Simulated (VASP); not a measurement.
## SnTe (relaxed from the rock salt structure, space group Fm-3m): computed properties

The numbers are results of PBEsol GGA, VASP's PBE PAW potentials (set 64) (plane waves; VASP), not measurements.

```yaml
space_group: Fm-3m (225)
cell: a = b = c = 6.2851 Å, α = β = γ = 90.00°
volume_per_atom: 31.03 Å^3/atom
band gap (over mesh and band path): 0.08 eV
smallest direct gap (over mesh and band path): 0.17 eV
band_edge_character: indirect, L to L-W at 0.07
density: 6.59 g/cm³
```

```xyz
2
Lattice="0.0000 3.1425 3.1425 3.1425 0.0000 3.1425 3.1425 3.1425 0.0000" Properties=species:S:1:pos:R:3 pbc="T T T"
Sn     0.0000     3.1425     3.1425
Te     3.1425     3.1425     3.1425
```

Unless said otherwise, spin-orbit coupling is left out, though it shifts the bands of the heavy elements here.

The structure was generated: SnTe was put into the rock salt type (Fm-3m), which need not be its known phase. It was relaxed first, which changed the volume by +16 %. Symmetry was kept, so distortions that lower it aren't found.
